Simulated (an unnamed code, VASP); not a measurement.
# Te2Mo in two plane-wave programs

One calculation is typed for both programs; each brings its own data sets. How far apart do they land? The cell is taken from a series of runs on this material, whose earlier steps may have relaxed, scaled, displaced or heated it; both programs get it as it stands.

Program: the unnamed code. Level of theory: plane waves, with VASP 6.6.1 beside it; PBE. Results are calculated unless marked as measured.

## 1. The starting structure

The cell holds 3 atoms: 1 Mo and 2 Te. Its edges and angles: a = 3.555 Å, b = 3.555 Å, c = 31.534 Å, α = 90.0°, β = 90.0°, γ = 120.0°. Vacuum lies along c.

As a file:

```
Mo Te
1.0
     3.55508    0.00000    0.00000
    -1.77754    3.07879    0.00000
     0.00000    0.00000   31.53418
Mo Te
1 2
Cartesian
  0.0000 2.0525 9.0000
  1.7775 1.0263 10.8079
  1.7775 1.0263 7.1921
```

## 2. VASP: single point, PBE

With cell and atoms fixed, the geometry can't cause a difference; cores, projectors, grids and the points listed under the comparison can.

Lines of VASP's logs that name or quote its potential files are left out.

INCAR reads:

```
SYSTEM = Te2Mo
PREC = Accurate
ENCUT = 400
EDIFF = 1E-06
NELM = 120
ISMEAR = -1
SIGMA = 0.02
LREAL = .FALSE.
ALGO = Normal
GGA = PE
NBANDS = 19
LASPH = .TRUE.
LORBIT = 11
LWAVE = .FALSE.
LCHARG = .FALSE.
ISIF = 2
LDIPOL = .TRUE.
IDIPOL = 3
DIPOL = 0.5 0.5 0.285
LVHAR = .TRUE.
GGA_COMPAT = .FALSE.
EFERMI = MIDGAP
NELMDL = -8
```

POSCAR reads:

```
Te2Mo
1.0
    3.5550790444      0.0000000000      0.0000000000
   -1.7775395222      3.0787887649      0.0000000000
    0.0000000000      0.0000000000     31.5341825584
Mo Te
1 2
Direct
    0.3333333333      0.6666666667      0.2854045759
    0.6666666666      0.3333333334      0.3427368186
    0.6666666666      0.3333333334      0.2280723333
```

KPOINTS reads:

```
Automatic mesh
0
Gamma
12 12 1
0 0 0
```

Potentials, in the order of the species: Mo_sv and Te (PBE family, release 64).

Launch:

```bash
$ mpirun -np 1 vasp_std
```

Numbers of over 12 decimals in the logs are rounded to 6 here.

The program printed:

```text
[banner, memory and clock lines left out]
running    1 mpi-ranks, on    1 nodes
 distrk:  each k-point on    1 cores,    1 groups
 distr:  one band on    1 cores,    1 groups

 POSCAR found type information on POSCAR MoTe
 POSCAR found :  2 types and       3 ions
 LDA part: xc-table for (Slater+PW92), standard interpolation
 POSCAR, INCAR and KPOINTS ok, starting setup
 FFT: planning ... GRIDC
 FFT: planning ... GRID_SOFT
 FFT: planning ... GRID
 WAVECAR not read
 entering main loop
       N       E                     dE             d eps       ncg     rms          rms(c)
DAV:   1     0.116439337633E+03    0.11644E+03   -0.11022E+04  1026   0.807E+02
DAV:   2    -0.872848068789E+01   -0.12517E+03   -0.12255E+03  1037   0.172E+02
DAV:   3    -0.184988130629E+02   -0.97703E+01   -0.96885E+01   993   0.438E+01
DAV:   4    -0.187029845623E+02   -0.20417E+00   -0.20339E+00  1062   0.654E+00
DAV:   5    -0.187051290969E+02   -0.21445E-02   -0.21443E-02   941   0.735E-01
DAV:   6    -0.187051965546E+02   -0.67458E-04   -0.67457E-04  1081   0.105E-01
DAV:   7    -0.187051971929E+02   -0.63829E-06   -0.63812E-06   933   0.103E-02
DAV:   8    -0.187051972129E+02   -0.19947E-07   -0.19771E-07   820   0.144E-03    0.145E+01
DAV:   9    -0.183314776213E+02    0.37372E+00   -0.51250E+00   748   0.126E+01    0.618E+00
DAV:  10    -0.183250091386E+02    0.64685E-02   -0.54020E+00   752   0.110E+01    0.467E+00
DAV:  11    -0.180262389843E+02    0.29877E+00   -0.14103E+00   749   0.610E+00    0.135E+00
DAV:  12    -0.180292943927E+02   -0.30554E-02   -0.11664E-01   885   0.184E+00    0.837E-01
DAV:  13    -0.180225668093E+02    0.67276E-02   -0.29647E-02   824   0.986E-01    0.236E-01
DAV:  14    -0.180222599568E+02    0.30685E-03   -0.11317E-03   958   0.201E-01    0.918E-02
[...]
DAV:  18    -0.180224429514E+02   -0.18835E-03   -0.50853E-05   884   0.279E-02    0.678E-03
DAV:  19    -0.180225236023E+02   -0.80651E-04   -0.90646E-06   914   0.121E-02    0.472E-03
DAV:  20    -0.180226111324E+02   -0.87530E-04   -0.37779E-06   723   0.600E-03    0.301E-03
DAV:  21    -0.180226449440E+02   -0.33812E-04   -0.61307E-07   749   0.229E-03    0.810E-04
DAV:  22    -0.180226577064E+02   -0.12762E-04   -0.29041E-07   679   0.129E-03    0.669E-04
DAV:  23    -0.180226645713E+02   -0.68649E-05   -0.14078E-07   655   0.974E-04    0.239E-04
DAV:  24    -0.180226666444E+02   -0.20731E-05   -0.27325E-08   519   0.505E-04    0.179E-04
DAV:  25    -0.180226674779E+02   -0.83348E-06   -0.81271E-09   491   0.288E-04
   1 F= -.18022667E+02 E0= -.18022667E+02  d E =-.635250E-13
```

Parts of OUTCAR (step 2):

```text
ion  position               nearest neighbor table
   1  0.333  0.667  0.285-   3 2.74   3 2.74   3 2.74   2 2.74   2 2.74   2 2.74
   2  0.667  0.333  0.343-   1 2.74   1 2.74   1 2.74   3 3.62
   3  0.667  0.333  0.228-   1 2.74   1 2.74   1 2.74   2 3.62

  LATTYP: Found a hexagonal cell.
 ALAT       =     3.5550790444
 C/A-ratio  =     8.8701776148

 Subroutine GETGRP returns: Found 12 space group operations
 (whereof  6 operations were pure point group operations)

The static configuration has the point symmetry C_3v.
 The point group associated with its full space group is D_3h.

 Found     19 irreducible k-points:

   k-points           NKPTS =     19   k-points in BZ     NKDIM =     19   number of bands    NBANDS=     19

   dimension x,y,z NGX =    24 NGY =   24 NGZ =  210
   dimension x,y,z NGXF=    48 NGYF=   48 NGZF=  420

   ENCUT  =  400.0 eV  29.40 Ry    5.42 a.u.   5.80  5.80 51.42*2*pi/ulx,y,z

   NELECT =      26.0000    total number of electrons

 k-points in reciprocal lattice and weights: Automatic mesh
   0.00000000  0.00000000  0.00000000       0.007
   0.08333333  0.00000000  0.00000000       0.042
   0.16666667  0.00000000  0.00000000       0.042
   0.25000000  0.00000000  0.00000000       0.042
   0.33333333 -0.00000000  0.00000000       0.042
   0.41666667 -0.00000000  0.00000000       0.042
   0.50000000  0.00000000  0.00000000       0.021
   0.08333333  0.08333333  0.00000000       0.042
   0.16666667  0.08333333  0.00000000       0.083
[...]
0.33333333  0.25000000  0.00000000       0.083
   0.33333333  0.33333333  0.00000000       0.014

 dipolmoment           0.000000      0.000000      0.000008 electrons x Angstroem

 average (electrostatic) potential at core
       1 -83.5357       2 -96.2114       3 -96.2115

 E-fermi :  -1.5481

 k-point     1 :       0.0000    0.0000    0.0000
  band No.  band energies     occupation
    ...
      9      -3.7285      2.00000
     10      -3.7285      2.00000
     11      -2.9597      2.00000
     12      -2.9597      2.00000
     13      -2.5323      2.00000
     14       0.9603      0.00000
     15       0.9603      0.00000
     16       1.2350      0.00000
     17       1.2350      0.00000
     18       2.1047      0.00000
    ...

 k-point     2 :       0.0833    0.0000    0.0000
  band No.  band energies     occupation
    ...
      9      -3.9401      2.00000
     10      -3.6514      2.00000
     11      -3.0851      2.00000
     12      -2.8666      2.00000
     13      -2.5416      2.00000
     14       0.5732      0.00000
     15       0.6920      0.00000
     16       1.0322      0.00000
     17       1.0423      0.00000
     18       2.2752      0.00000
    ...

 k-point     3 :       0.1667    0.0000    0.0000
  band No.  band energies     occupation
    ...
      9      -4.3871      2.00000
     10      -3.4328      2.00000
     11      -3.3931      2.00000
     12      -2.8969      2.00000
     13      -2.6244      2.00000
     14      -0.1321      0.00000
     15       0.0755      0.00000
     16       0.5633      0.00000
     17       1.2219      0.00000
     18       2.5889      0.00000
    ...

  Total       -0.1027015     -0.1027015     -0.0593533     -0.0000000      0.0000000      0.0000000
  in kB       -0.4767348     -0.4767348     -0.2755147     -0.0000000      0.0000000      0.0000000
  external PRESSURE =      -0.4096614 kB  Pullay stress =       0.0000000 kB

  energy-cutoff  :      400.00
  volume of cell :      345.15
      direct lattice vectors                 reciprocal lattice vectors
     3.555079044  0.000000000  0.000000000     0.281287698  0.162401528  0.000000000
    -1.777539522  3.078788765  0.000000000     0.000000000  0.324803056  0.000000000
     0.000000000  0.000000000 31.534182558     0.000000000  0.000000000  0.031711620

 POSITION                                       TOTAL-FORCE (eV/Angst)
 -----------------------------------------------------------------------------------
     -0.00000      2.05253      9.00000        -0.000000      0.000000      0.000000
      1.77754      1.02626     10.80793         0.000000     -0.000000      0.014051
      1.77754      1.02626      7.19207         0.000000     -0.000000     -0.014051
 -----------------------------------------------------------------------------------
    total drift:                                0.000001     -0.000000      0.000152

  FREE ENERGIE OF THE ION-ELECTRON SYSTEM (eV)
  ---------------------------------------------------
  free  energy   TOTEN  =       -18.0226674779 eV

  energy  without entropy=      -18.0226674779  energy(sigma->0) =      -18.02266748

 vacuum level on the upper side and lower side of the slab         2.795         2.795

 total charge
# of ion       s       p       d       tot
------------------------------------------
    1        2.250   6.142   3.956  12.348
    2        1.383   1.975   0.058   3.416
    3        1.383   1.975   0.058   3.416
--------------------------------------------------
tot          5.017  10.091   4.073  19.181

[... 3 further parts left out ...]
```

## 3. The unnamed code: single point, PBE

The unnamed code runs on its default PAW (the set named soft_2) files.

The same cell, functional, mesh and smearing now go to the unnamed code, which takes its cutoff from its data sets.

input.yaml reads:

```yaml
crystal:
  lattice:
    - [3.5550790444, 0.0, 0.0]
    - [-1.7775395222, 3.0787887649, 0.0]
    - [0.0, 0.0, 31.5341825584]
  atoms:
    - { symbol: Mo, position: [0.3333333333, 0.6666666667, 0.2854045759] }
    - { symbol: Te, position: [0.6666666667, 0.3333333333, 0.3427368186] }
    - { symbol: Te, position: [0.6666666667, 0.3333333333, 0.2280723333] }
  periodic: [true, true, false]
kpoints:
  mp_grid: { grid: [12, 12, 1] }
  band_path:
    path:
      - [0, 0, 0]
      - [0.5, 0, 0]
      - [0.3333333333333, 0.3333333333333, 0]
      - [0, 0, 0]
    npoints: 10
hamiltonian:
  xc: pbe
scf:
  occupations: { method: fermi_dirac, width: 0.02 }
  n_extra_bands: 5
output:
  eigenvalues: true
  forces: true
  stress: true
  write_density: true
  write_potential: true
  elf: true
  volumetric_format: npy
```

Launch:

```bash
$ dft run input.yaml --threads 2 --pin off --max-ram 92160MiB --backend cuda --devices 1 --max-vram 13GiB --events-out ev --progress --plain --runs-dir out
```

The program printed:

```text
scf.n_extra_bands = 5 over 23 filled bands (N_el = 46.0): the run solves 28 bands
GPUs: using 1 of 1 available (devices: 1).
Engine: dft, x86_64-unknown-linux-gnu
Pseudopotentials: kind: paw
Pseudopotential: Mo, paw, valence charge 14, recommended cutoff 420 eV (normal), Mo.paw
Pseudopotential: Te, paw, valence charge 16, recommended cutoff 420 eV (normal), Te.paw
Functional definition: PBE
  parameter kappa = 0.804
  parameter beta = 0.066725
  exchange = pbe_x(kappa = kappa, mu = beta*pi^2/3)
  correlation = pbe_c(beta = beta)
device memory: the entry about to start is reckoned to put 2.8 GiB on a device that reports 72.7 GiB free (of which the cap on the GPU budget leaves the run 13.0 GiB)
GPU FFT provider: cuFFT
GPU libraries: cuBLAS 13.8.2, cuFFT 12.4.0, cuSOLVER 12.3.4
Crystal: 3 atoms, lattice volume = 345.152 Å³
Basis set: ecut = 420 eV, 6639 PW (Γ), exchange–correlation on 48×48×432 points (8 copies of the dense FFT grid, shifted against one another)
Bands: 28, of which v1, the nominal top of the filled ones, is band 23 counted from 1 (22 counted from 0)
Symmetry: 12 space group operations
Space group: P-6m2 (ITA 187), of the structure as read, at distance tolerance 7.0e-5 Å
k-points: 19 of 144 (time reversal used)
Non-local potential: Mo, projectors of the file, l = 0: 3, l = 1: 2, l = 2: 2, l = 3: 1
Non-local potential: Te, projectors of the file, l = 0: 2, l = 1: 2, l = 2: 2, l = 3: 2
PAW form: soft (Blöchl's): semilocal exchange-correlation on the pseudo side does not see the compensation charge
PAW one-centre angular grid: Mo, 590 points (default); XC on 64 Gauss nodes
PAW one-centre angular grid: Te, 590 points (default); XC on 64 Gauss nodes
Initial density: superposition of atomic densities (neutral atoms: chi_scale 0, normalization atom), corrected by the library's trained network
Initial wavefunctions: pseudopotential atomic-orbital guess
GPU buffer pool allocated for 124416 grid points (all kernels)
GPU transforms: local potential and band sums: pruned to the plane-wave sphere, on 24×24×216
Functional: x = pbe(κ = 0.804, μ = 0.219515), c = pbe(β = 0.066725)
SCF iter   1: F=—  HF=-18916.720882 eV  |F-HF|=—  |Δ(HF+E_count)|=         —  Δρ=2.22e-3  dr2=5.99e-3  ethr=1.77e-3  ⟨swp⟩=18.3  Hψ=4284  notcnv=0
preconditioner: auto → Resta (q_TF=auto, 1.950 Å⁻¹)  ε∞=2.4  [insulator: Δε(μ)=1.091 eV  Ē_g=7.159 eV  σ=0.020 eV  W_gap=1.00  n_scr=18 (ndim 8)  ℏωp=8.5 eV  f_vac=0.755  D(μ)=0.00/eV (n_scr^D=0)  ε∞_Penn≈2.4  vacuum switching on, ρ_ref=3.7e-3 e/Å³]
SCF iter   2: F=—  HF=-18916.726531 eV  |F-HF|=—  |Δ(HF+E_count)|=   5.65e-3  Δρ=1.18e-3  dr2=1.63e-3  ethr=1.30e-5  ⟨swp⟩=4.8  Hψ=1532  notcnv=0
SCF iter   3: F=—  HF=-18916.729499 eV  |F-HF|=—  |Δ(HF+E_count)|=   2.97e-3  Δρ=5.21e-4  dr2=2.60e-3  ethr=3.54e-6  ⟨swp⟩=4.2  Hψ=1125  notcnv=0
SCF iter   4: F=—  HF=-18916.729061 eV  |F-HF|=—  |Δ(HF+E_count)|=   4.38e-4  Δρ=1.50e-4  dr2=2.07e-4  ethr=3.54e-6  ⟨swp⟩=2.8  Hψ=816  notcnv=0
SCF iter   5: F=—  HF=-18916.729136 eV  |F-HF|=—  |Δ(HF+E_count)|=   7.49e-5  Δρ=4.26e-5  dr2=9.17e-6  ethr=4.51e-7  ⟨swp⟩=2.4  Hψ=758  notcnv=0
SCF iter   6: F=—  HF=-18916.729452 eV  |F-HF|=—  |Δ(HF+E_count)|=   3.16e-4  Δρ=7.97e-6  dr2=3.57e-7  ethr=1.99e-8  ⟨swp⟩=3.3  Hψ=975  notcnv=0
SCF iter   7: F=-18916.729452 eV  HF=-18916.729452 eV  |F-HF|=2.97e-8  |Δ(HF+E_count)|=   5.91e-7  Δρ=1.70e-6  dr2=1.59e-8  ethr=2.17e-10  ⟨swp⟩=19.8  Hψ=5472  notcnv=0
SCF 1 converged in 7 iterations: F = -18916.729452 eV  dr2 = 1.59e-8
  greatest PAW one-centre occupation: 0.998 electrons in one spin orbital (limit 2), on the Mo atom at site 0 (counted from 0), in its partial waves of l = 0
device memory: the entry about to start is reckoned to put 2.0 GiB on a device that reports 75.3 GiB free (of which the cap on the GPU budget leaves the run 13.0 GiB)
NSCF: frozen V_eff on 31 k-points
SCF converged after 7 iterations
Free energy (F): -18916.729452 eV
Harris-Foulkes:  -18916.729452 eV  (|F-HF|=2.97e-8)
Internal energy: -18916.729452 eV  (E = F + TS)
E sigma→0 (E₀):  -18916.729452 eV
Fermi energy:    -4.330417 eV
--- Per-component energies (eV) ---
  E_band       = -1360.372846
  E_kinetic    = 802.725798
  E_local      = -109092.897415  (includes V_loc(G=0)·N_el)
  E_nonlocal   = -476.426315
  E_hartree    = 54374.283695
  E_xc         = -431.952453
  E_vxc        = -437.154644  (∫ρ·V_xc dr)
  E_paw        = -12526.919314  (= ΣΔE_a)
  E_vpaw       = -905.179589  (= ΣTr[D̂ρ^β])
  E_aug_tail   = -0.000322  (compensation charges beyond the density's cutoff)
  E_ewald      = 48434.456874
  E_smearing   = -0.000000  (= −TS)
  E_closure    = -0.000000  (closes the sum)
  Σ components = -18916.729452   (vs F -18916.729452, Δ=0.00e0)
--- Forces (eV/Å), atoms counted from 1 ---
  atom   1  Mo     0.00000000     0.00000000     0.00000000
  atom   2  Te    -0.00000000     0.00000000    -0.00023453
  atom   3  Te    -0.00000000     0.00000000     0.00023453
  max |Σ_I F_I| component: 1.85e-17 eV/Å
--- 2D stress c σ (N/m, compression-positive) ---
       -0.004159       0.000000       0.000000
        0.000000      -0.004159       0.000000
        0.000000       0.000000       0.000000
  P = ½ c Tr σ = -0.0042 N/m
--- Band table (eV; the first three rows and the last of 19) ---
  k-point 0: bands = [... 19 lower, -6.5070, -5.7407, -5.7407, -5.3198, -1.8304 (-1.8304°), -1.8304 (-1.8304°), -1.5602, -1.5602, ... 1 higher]
  k-point 1: bands = [... 19 lower, -6.4301, -5.8661, -5.6523, -5.3291, -2.2165, -2.1011, -1.7619 (-1.7619°), -1.7489, ... 1 higher]
  k-point 2: bands = [... 19 lower, -6.2123, -6.1740, -5.6899, -5.4114, -2.9224, -2.7119, -2.2287, -1.5705, ... 1 higher]
  k-point 18: bands = [... 19 lower, -7.7807, -7.7759, -6.5922, -4.8694, -3.7916, -2.9897, -2.3725, -0.8673, ... 1 higher]
  ° read free of the cell's end (the report's vacuum.weakly_bound_levels)
```

Elapsed: 12 s, on 1 × NVIDIA H100 80GB HBM3 (shared by up to 6 runs) with 2 threads of AMD EPYC 7R13 (Zen 3), shared host; peak memory 1.1 GiB.

## 4. Differences

Known differences besides the potentials themselves: the unnamed code cuts the interaction across the vacuum, VASP repeats the sheet with a dipole correction (LDIPOL); the data sets hold 46 valence electrons in the unnamed code (on its default PAW (the set named soft_2) files) and 26 in VASP; the cutoff is 420 eV in the unnamed code and 400 eV in VASP. Total energies have different zeros and are not compared.

Both answers:

```csv
quantity,unnamed code,VASP,difference
gap on the k mesh (eV),1.078,1.077,+0.001
```

The largest component of a force difference here is 14 meV/Å. A gap on the mesh is an upper bound, since the band edges may lie between its points. Where the cell holds vacuum, a pressure given here is an average over it and none of the material.

## 5. What came out

```yaml
difference_in_gap_on_the_k_mesh_single_point_pbe: 9.2e-4 eV
r_m_s_force_difference_single_point_pbe: 6.7 meV/Å
```

**Reading.** The r.m.s. force difference is 6.7 meV/Å (single point, PBE), within the 12 meV/Å picked in this series as the mark of a large difference. The data sets hold unlike numbers of valence electrons (46 in the unnamed code and 26 in VASP), so part of the differences may come from the potentials. Such differences can come from data sets, numerical settings and the points named under the comparisons, not from the functional's error against experiment.

[Lines on the potential files, build, host, timing and source positions are cut from VASP's logs without a mark.]

[Logs are printed without paths, hosts, clocks, repeated set-up lines and the standing remarks that a program may print on its own settings, such as how far it seeks lower states.]

[Hosts, paths, dates, database ids (printed as entryN), source tags and the programs' standing remarks are cut or masked in the printed files.]

[VASP runs that did not converge can be left out without a line of their own.]
